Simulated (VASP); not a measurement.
Calculation: SCAN meta-GGA, VASP's PBE PAW potentials (set 64) (plane waves; VASP 6.6.1).

Input for VASP

File KPOINTS_OPT:
```
k-points along high-symmetry lines
10
Line-mode
Reciprocal
  0.000000   0.000000   0.000000 ! GAMMA
  0.000000   0.500000   0.000000 ! X

  0.000000   0.500000   0.000000 ! X
  0.500000   0.500000   0.000000 ! M

  0.500000   0.500000   0.000000 ! M
  0.000000   0.000000   0.000000 ! GAMMA

  0.000000   0.000000   0.000000 ! GAMMA
  0.500000   0.500000   0.500000 ! R

  0.500000   0.500000   0.500000 ! R
  0.000000   0.500000   0.000000 ! X

  0.500000   0.500000   0.500000 ! R
  0.500000   0.500000   0.000000 ! M
```

POSCAR:
```
TlBr
1
    3.9751419796    -0.0000000000    -0.0000000000
   -0.0000000000     3.9751419796     0.0000000000
   -0.0000000000     0.0000000000     3.9751419796
Tl Br
1 1
Direct
  0.0000000000   0.0000000000   0.0000000000
  0.5000000000   0.5000000000   0.5000000000
```

File KPOINTS:
```
Automatic mesh
0
Gamma
  8 8 8
```

**INCAR**
```
LCHARG  =  .False.
PREC  =  Accurate
NEDOS  =  601   # DOS grid
LORBIT  =  11   # lm-projected
NELM  =  100   # most electronic steps
LREAL  =  .False.
METAGGA  =  SCAN
ALGO  =  Normal   # blocked Davidson
ENCUT  =  400   # plane-wave cut-off (eV)
LASPH  =  .True.   # aspherical one-centre terms
LWAVE  =  .False.
ISMEAR  =  -5   # tetrahedra, Bloechl
EDIFF  =  1E-7   # SCF stop (eV)
LMAXMIX  =  4   # l cut-off of mixed one-centre charges
SYSTEM  =  TlBr
ISIF  =  2
LMIXTAU  =  .True.
```

POTCAR, in this order: Tl_d Br (PBE.64 set). Program: vasp_std.

The resulting files:

File OSZICAR:
```
       N       E                     dE             d eps       ncg     rms          rms(c)
DAV:   1    -0.103277253244E+02   -0.10328E+02   -0.89337E+03  1060   0.102E+03
DAV:   2    -0.956686015217E+02   -0.85341E+02   -0.83425E+02  1202   0.222E+02
DAV:   3    -0.988146959701E+02   -0.31461E+01   -0.31399E+01  1070   0.388E+01
DAV:   4    -0.988310652663E+02   -0.16369E-01   -0.16367E-01  1166   0.336E+00
DAV:   5    -0.988311982955E+02   -0.13303E-03   -0.13303E-03  1124   0.304E-01    0.260E+00
DAV:   6    -0.935307478676E+02    0.53005E+01   -0.28502E+00   980   0.167E+01    0.312E+00
DAV:   7    -0.934299816516E+02    0.10077E+00   -0.31946E-01   980   0.577E+00    0.138E+00
DAV:   8    -0.934620634969E+02   -0.32082E-01   -0.41286E-01   992   0.618E+00    0.593E-01
DAV:   9    -0.934628779020E+02   -0.81441E-03   -0.20828E-01   980   0.518E+00    0.342E-01
DAV:  10    -0.934738621077E+02   -0.10984E-01   -0.50113E-02  1004   0.197E+00    0.161E-01
DAV:  11    -0.934769382693E+02   -0.30762E-02   -0.15215E-02   986   0.136E+00    0.987E-02
DAV:  12    -0.934763796345E+02    0.55863E-03   -0.49875E-04  1058   0.177E-01    0.832E-02
DAV:  13    -0.934767181046E+02   -0.33847E-03   -0.27841E-05  1010   0.500E-02    0.850E-02
DAV:  14    -0.934775854247E+02   -0.86732E-03   -0.18159E-03   980   0.555E-01    0.136E-01
DAV:  15    -0.934783588769E+02   -0.77345E-03   -0.93099E-04   980   0.343E-01    0.296E-01
DAV:  16    -0.934787476564E+02   -0.38878E-03   -0.13810E-04   992   0.982E-02    0.363E-01
DAV:  17    -0.934786720591E+02    0.75597E-04   -0.13112E-04  1016   0.828E-02    0.257E-01
DAV:  18    -0.934788200391E+02   -0.14798E-03   -0.34019E-04   998   0.168E-01    0.114E-01
DAV:  19    -0.934788869351E+02   -0.66896E-04   -0.20356E-04  1010   0.125E-01    0.234E-02
DAV:  20    -0.934788934018E+02   -0.64667E-05   -0.27845E-05  1028   0.296E-02    0.640E-03
DAV:  21    -0.934788945590E+02   -0.11571E-05   -0.97462E-07  1146   0.722E-03    0.819E-03
DAV:  22    -0.934788964770E+02   -0.19180E-05   -0.39307E-06   980   0.236E-02    0.390E-03
DAV:  23    -0.934788954340E+02    0.10430E-05   -0.15824E-06   998   0.139E-02    0.224E-03
DAV:  24    -0.934788957656E+02   -0.33164E-06   -0.15230E-07   824   0.404E-03    0.150E-03
DAV:  25    -0.934788959421E+02   -0.17645E-06   -0.94862E-08   700   0.357E-03    0.163E-03
DAV:  26    -0.934788959789E+02   -0.36842E-07   -0.11378E-08   508   0.117E-03
   1 F= -.93478896E+02 E0= -.93478896E+02  d E =0.000000E+00
       N       E                     dE             ncg
       N       E                     dE             ncg
```

File OUTCAR:
```
------------------------ aborting loop because EDIFF is reached ----------------------------------------
  FORCE on cell =-STRESS in cart. coord.  units (eV):
  Direction    XX          YY          ZZ          XY          YZ          ZX
  --------------------------------------------------------------------------------------
  Total        0.0114376      0.0114376      0.0114376      0.0000000      0.0000000      0.0000000
  in kB        0.2917351      0.2917351      0.2917351      0.0000000      0.0000000      0.0000000
  external PRESSURE =       0.2917351 kB  Pullay stress =       0.0000000 kB
  volume of cell :       62.81
      direct lattice vectors                 reciprocal lattice vectors
     3.975141980  0.000000000  0.000000000     0.251563342  0.000000000  0.000000000
     0.000000000  3.975141980  0.000000000     0.000000000  0.251563342  0.000000000
     0.000000000  0.000000000  3.975141980     0.000000000  0.000000000  0.251563342
 POSITION                                       TOTAL-FORCE (eV/Angst)
 -----------------------------------------------------------------------------------
      0.00000      0.00000      0.00000         0.000000      0.000000      0.000000
      1.98757      1.98757      1.98757         0.000000      0.000000      0.000000
 -----------------------------------------------------------------------------------
    total drift:                               -0.000000      0.000000      0.000000
  FREE ENERGIE OF THE ION-ELECTRON SYSTEM (eV)
  ---------------------------------------------------
  free  energy   TOTEN  =       -93.4788959789 eV

  energy  without entropy=      -93.4788959789  energy(sigma->0) =      -93.47889598

 total charge

# of ion       s       p       d       tot
------------------------------------------
    1        1.378   0.124   9.650  11.152
    2        1.620   3.270   0.007   4.896
--------------------------------------------------
tot          2.998   3.394   9.657  16.048
```
(Selected blocks of OUTCAR.)

OUTCAR:
```
 val. band max:        1.9906444733   @ k =   0.5000   0.0000   0.0000

 cond. band min:       4.2351175185   @ k =   0.5000   0.0000   0.0000


 Fermi energy:         2.0343378585

 k-point     1 :       0.0000    0.0000    0.0000
  band No.  band energies     occupation
      1     -12.2350      2.00000
      2      -8.3070      2.00000
      3      -8.3070      2.00000
      4      -8.1335      2.00000
      5      -8.1335      2.00000
      6      -8.1335      2.00000
      7      -2.7292      2.00000
      8       0.7000      2.00000
      9       0.7000      2.00000
     10       0.7000      2.00000
     11       9.5271      0.00000
     12       9.5271      0.00000
     13       9.5271      0.00000
     14       9.7024      0.00000

 k-point     2 :       0.1250    0.0000    0.0000
  band No.  band energies     occupation
      1     -12.2011      2.00000
      2      -8.3055      2.00000
      3      -8.2869      2.00000
      4      -8.1427      2.00000
      5      -8.1427      2.00000
      6      -8.1327      2.00000
      7      -2.8727      2.00000
      8       0.7677      2.00000
      9       0.7677      2.00000
     10       0.7948      2.00000
     11       8.1598      0.00000
     12       9.3147      0.00000
     13       9.3147      0.00000
     14       9.8011      0.00000

 k-point     3 :       0.2500    0.0000    0.0000
  band No.  band energies     occupation
      1     -12.1169      2.00000
      2      -8.3018      2.00000
      3      -8.2394      2.00000
      4      -8.1647      2.00000
      5      -8.1647      2.00000
      6      -8.1307      2.00000
      7      -3.2100      2.00000
      8       0.9394      2.00000
      9       0.9394      2.00000
     10       1.1069      2.00000
     11       6.4399      0.00000
     12       8.8045      0.00000
     13       8.8045      0.00000
     14      10.0831      0.00000

 k-point     4 :       0.3750    0.0000    0.0000
  band No.  band energies     occupation
...
```

Unless said otherwise, spin-orbit coupling is left out, though it shifts the bands of the heavy elements here.

The structure comes from a measured TlBr entry (Pm-3m) of the Crystallography Open Database, whose conditions weren't checked. It was relaxed first.
